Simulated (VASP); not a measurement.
Output of a VASP run:

File OUTCAR:
```
 ion  position               nearest neighbor table
   1  0.500  0.000  0.355-   5 3.36   5 3.36   6 3.36   6 3.36
   2  0.500  0.000  0.548-   6 3.36   6 3.36   7 3.36   7 3.36   8 3.36   8 3.36
   3  0.000  0.500  0.452-   7 3.36   7 3.36   6 3.36   6 3.36   5 3.36   5 3.36
   4  0.000  0.500  0.645-   8 3.36   8 3.36   7 3.36   7 3.36
   5  0.500  0.500  0.355-   1 3.36   1 3.36   3 3.36   3 3.36   7 4.75   6 4.75   6 4.75   6 4.75
                             6 4.75
   6  0.000  0.000  0.452-   2 3.36   2 3.36   3 3.36   3 3.36   1 3.36   1 3.36   8 4.75   7 4.75
                             7 4.75   7 4.75   7 4.75   5 4.75   5 4.75   5 4.75   5 4.75
   7  0.500  0.500  0.548-   3 3.36   3 3.36   2 3.36   2 3.36   4 3.36   4 3.36   5 4.75   6 4.75
                             6 4.75   6 4.75   6 4.75   8 4.75   8 4.75   8 4.75   8 4.75
   8  0.000  0.000  0.645-   4 3.36   4 3.36   2 3.36   2 3.36   6 4.75   7 4.75   7 4.75   7 4.75
                             7 4.75
  LATTYP: Found a simple orthorhombic cell.
 ALAT       =     4.7546642579
 B/A-ratio  =     1.4142136112
 C/A-ratio  =     5.1851657911
 Subroutine PRICEL returns:
 Original cell was already a primitive cell.
 Subroutine GETGRP returns: Found  8 space group operations
The static configuration has the point symmetry C_2v.
 The point group associated with its full space group is D_2h.
The dynamic configuration has the point symmetry C_2v.
 Subroutine INISYM returns: Found  8 space group operations
 Subroutine IBZKPT returns following result:
 Found      6 irreducible k-points:

 Following reciprocal coordinates:
            Coordinates               Weight
  0.000000  0.000000  0.000000      1.000000
  0.250000  0.000000  0.000000      2.000000
  0.500000  0.000000  0.000000      1.000000
  0.000000  0.333333  0.000000      2.000000
  0.250000  0.333333  0.000000      4.000000
  0.500000  0.333333  0.000000      2.000000
   k-points           NKPTS =      6   k-points in BZ     NKDIM =      6   number of bands    NBANDS=     38
   number of dos      NEDOS =    301   number of ions     NIONS =      8
   total plane-waves  NPLWV = 108864
   dimension x,y,z NGX =    24 NGY =   36 NGZ =  126
   dimension x,y,z NGXF=    48 NGYF=   72 NGZF=  252
   ions per type =               4   4
   PREC   = normal    normal or accurate (medium, high low for compatibility)
   ISTART =      0    job   : 0-new  1-cont  2-samecut
   ICHARG =      2    charge: 1-file 2-atom 10-const
   ISPIN  =      1    spin polarized calculation?
   LNONCOLLINEAR =      F non collinear calculations
   LSORBIT =      F    spin-orbit coupling
   INIWAV =      1    electr: 0-lowe 1-rand  2-diag
   ENCUT  =  400.0 eV  29.40 Ry    5.42 a.u.   7.75 10.97 40.20*2*pi/ulx,y,z
   NELM   =    100;   NELMIN=  4; NELMDL= -5     # of ELM steps
   EDIFF  = 0.1E-04   stopping-criterion for ELM
   LREAL  =      F    real-space projection
   NLSPLINE    = F    spline interpolate recip. space projectors
   LMAXMIX     =    4 max onsite mixed and CHGCAR
   VOSKOWN=      0    Vosko Wilk Nusair interpolation
   EDIFFG = -.3E-01   stopping-criterion for IOM
   NSW    =     50    number of steps for IOM
   NBLOCK =      1;   KBLOCK =     50    inner block; outer block
   IBRION =      2    ionic relax: 0-MD 1-quasi-New 2-CG
   NFREE  =      1    steps in history (QN), initial steepest desc. (CG)
   ISIF   =      2    stress and relaxation
   ISYM   =      2    0-nonsym 1-usesym 2-fastsym
   TEIN   =    0.0    initial temperature
   TEBEG  =    0.0;   TEEND  =   0.0 temperature during run
   SMASS  =  -3.00    Nose mass-parameter (am)
   PSTRESS=    0.0 pullay stress
   NELECT =      64.0000    total number of electrons
   EFERMI =   0.00;   METHOD = LEGACY
   ISMEAR =     0;   SIGMA  =   0.05  broadening in eV -4-tet -1-fermi 0-gaus
   IALGO  =     38    algorithm
   LDIAG  =      T    sub-space diagonalisation (order eigenvalues)
   IMIX   =      4    mixing-type and parameters
     AMIX     =   0.40;   BMIX     =  1.00
     AMIX_MAG =   1.60;   BMIX_MAG =  1.00
     AMIN     =   0.10
   GGA     = PE    functional components
   VOSKOWN =     0    Vosko Wilk Nusair interpolation
   LHFCALC =     F    Hartree Fock is set to
   LHFONE  =     F    Hartree Fock one center treatment
   AEXX    =    0.0000 exact exchange contribution
...
```

OSZICAR:
```
...
   6 F= -.30836771E+02 E0= -.30836771E+02  d E =-.413981E-01
       N       E                     dE             d eps       ncg     rms          rms(c)
DAV:   1    -0.308309825528E+02    0.57867E-02   -0.37851E+00   456   0.825E+00    0.835E-01
DAV:   2    -0.308383315511E+02   -0.73490E-02   -0.11149E-01   462   0.151E+00    0.390E-01
DAV:   3    -0.308389633584E+02   -0.63181E-03   -0.89074E-03   696   0.248E-01    0.211E-01
DAV:   4    -0.308389704049E+02   -0.70465E-05   -0.28659E-04   600   0.706E-02    0.854E-02
DAV:   5    -0.308389874091E+02   -0.17004E-04   -0.10585E-04   616   0.336E-02    0.201E-02
DAV:   6    -0.308389904729E+02   -0.30638E-05   -0.12482E-05   350   0.125E-02
   7 F= -.30838990E+02 E0= -.30838990E+02  d E =-.436179E-01
       N       E                     dE             d eps       ncg     rms          rms(c)
DAV:   1    -0.308412315467E+02   -0.22441E-02   -0.46022E+00   456   0.856E+00    0.108E+00
DAV:   2    -0.308537334922E+02   -0.12502E-01   -0.16691E-01   486   0.163E+00    0.492E-01
DAV:   3    -0.308541543889E+02   -0.42090E-03   -0.98279E-03   682   0.274E-01    0.283E-01
DAV:   4    -0.308538899159E+02    0.26447E-03   -0.54230E-04   570   0.815E-02    0.156E-01
DAV:   5    -0.308538294445E+02    0.60471E-04   -0.44623E-04   522   0.620E-02    0.308E-02
DAV:   6    -0.308539005382E+02   -0.71094E-04   -0.90071E-05   414   0.297E-02    0.318E-02
DAV:   7    -0.308539147008E+02   -0.14163E-04   -0.67565E-06   344   0.937E-03    0.178E-02
DAV:   8    -0.308539905707E+02   -0.75870E-04   -0.16801E-05   354   0.965E-03    0.527E-03
DAV:   9    -0.308540424776E+02   -0.51907E-04   -0.89114E-06   344   0.727E-03    0.691E-03
DAV:  10    -0.308540675324E+02   -0.25055E-04   -0.27726E-06   338   0.424E-03    0.234E-03
DAV:  11    -0.308541209917E+02   -0.53459E-04   -0.13425E-05   354   0.629E-03    0.510E-03
DAV:  12    -0.308541262363E+02   -0.52446E-05   -0.65672E-07   330   0.227E-03
   8 F= -.30854126E+02 E0= -.30854126E+02  d E =-.151358E-01
       N       E                     dE             d eps       ncg     rms          rms(c)
DAV:   1    -0.308143881818E+02    0.39733E-01   -0.17097E+01   456   0.165E+01    0.206E+00
DAV:   2    -0.308615474841E+02   -0.47159E-01   -0.61693E-01   486   0.315E+00    0.937E-01
DAV:   3    -0.308632020941E+02   -0.16546E-02   -0.34781E-02   688   0.527E-01    0.550E-01
DAV:   4    -0.308624734265E+02    0.72867E-03   -0.20156E-03   556   0.157E-01    0.300E-01
DAV:   5    -0.308624184306E+02    0.54996E-04   -0.15879E-03   554   0.116E-01    0.602E-02
DAV:   6    -0.308626192974E+02   -0.20087E-03   -0.31816E-04   418   0.558E-02    0.598E-02
DAV:   7    -0.308626569720E+02   -0.37675E-04   -0.34716E-05   480   0.175E-02    0.331E-02
DAV:   8    -0.308628300939E+02   -0.17312E-03   -0.39562E-05   380   0.161E-02    0.105E-02
DAV:   9    -0.308629791645E+02   -0.14907E-03   -0.34549E-05   384   0.138E-02    0.121E-02
DAV:  10    -0.308630307230E+02   -0.51558E-04   -0.56032E-06   360   0.674E-03    0.471E-03
DAV:  11    -0.308631654804E+02   -0.13476E-03   -0.38310E-05   366   0.114E-02    0.525E-03
DAV:  12    -0.308631774245E+02   -0.11944E-04   -0.15025E-06   330   0.347E-03    0.484E-03
DAV:  13    -0.308632015149E+02   -0.24090E-04   -0.32901E-06   316   0.407E-03    0.325E-03
DAV:  14    -0.308632281241E+02   -0.26609E-04   -0.62950E-06   332   0.389E-03    0.315E-03
DAV:  15    -0.308632291786E+02   -0.10545E-05   -0.37906E-07   336   0.154E-03
   9 F= -.30863229E+02 E0= -.30863229E+02  d E =-.242387E-01
```

**OUTCAR**
```
------------------------ aborting loop because EDIFF is reached ----------------------------------------
  FORCE on cell =-STRESS in cart. coord.  units (eV):
  Direction    XX          YY          ZZ          XY          YZ          ZX
  --------------------------------------------------------------------------------------
  Total        2.5679502     -5.4349159      0.0804175      0.0000000      0.0000000      0.0000000
  in kB        5.2198733    -11.0475553      0.1634647      0.0000000      0.0000000      0.0000000
  external PRESSURE =      -1.8880725 kB  Pullay stress =       0.0000000 kB
  volume of cell :      788.20
      direct lattice vectors                 reciprocal lattice vectors
     4.754664258  0.000000000  0.000000000     0.210319792  0.000000000  0.000000000
     0.000000000  6.724110910  0.000000000     0.000000000  0.148718546  0.000000000
     0.000000000  0.000000000 24.653722458     0.000000000  0.000000000  0.040561826
 POSITION                                       TOTAL-FORCE (eV/Angst)
 -----------------------------------------------------------------------------------
      2.37733      0.00000      8.67962         0.000000      0.000000      0.013850
      2.37733      0.00000     13.45007         0.000000      0.000000      0.012946
      0.00000      3.36206     11.20365         0.000000      0.000000     -0.012946
      0.00000      3.36206     15.97410         0.000000      0.000000     -0.013850
      2.37733      3.36206      9.04405         0.000000      0.000000     -0.020761
      0.00000      0.00000     10.93765         0.000000      0.000000     -0.027325
      2.37733      3.36206     13.71607         0.000000      0.000000      0.027325
      0.00000      0.00000     15.60967         0.000000      0.000000      0.020761
 -----------------------------------------------------------------------------------
    total drift:                                0.000000     -0.000000     -0.000000
  FREE ENERGIE OF THE ION-ELECTRON SYSTEM (eV)
  ---------------------------------------------------
  free  energy   TOTEN  =       -30.8632291786 eV

  energy  without entropy=      -30.8632291786  energy(sigma->0) =      -30.86322918

 reached required accuracy - stopping structural energy minimisation
```
(Selected blocks of OUTCAR.)

### POSCAR
```
SrTe(110) slab
1
    4.7546642579    -0.0000000000    -0.0000000000
   -0.0000000000     6.7241109104     0.0000000000
    0.0000000000     0.0000000000    24.6537224582
Te Sr
4 4
Direct
  0.5000000000   0.0000000000   0.3553570000
  0.5000000000   0.0000000000   0.5482140000
  0.0000000000   0.5000000000   0.4517860000
  0.0000000000   0.5000000000   0.6446430000
  0.5000000000   0.5000000000   0.3553570000
  0.0000000000   0.0000000000   0.4517860000
  0.5000000000   0.5000000000   0.5482140000
  0.0000000000   0.0000000000   0.6446430000
```

Q: Reconstruct the remaining input files.

A: Several could match; the one computed here: the input of the run itself, PBE GGA, plane waves, VASP's PBE PAW potentials (set 64).

### KPOINTS
```
K-points
0
Gamma
 4 3 1
0 0 0
```

### INCAR
```
NELMIN=4
DIPOL=0.5 0.5 0.5
NSW=50   ! most ionic steps
LMAXMIX=4
ENCUT=400
GGA=PE   ! PBE
ISIF=2
IDIPOL=3
EDIFFG=-0.03
IBRION=2   ! conjugate gradients
EDIFF=1E-5   ! SCF stop (eV)
LREAL=F   ! projection in real space or not
LCHARG=F
NELM=100   ! most electronic steps
LWAVE=T
SIGMA=0.05
ISMEAR=0   ! Gaussian
PREC=Normal
LDIPOL=T
SYSTEM=SrTe(110) slab
ALGO=Normal
LASPH=T
```

POTCAR, in this order: Te Sr_sv (PBE.64 set). Program: vasp_std.

The cell is a thin slab with vacuum, built from SrTe (rock salt): (110) face.
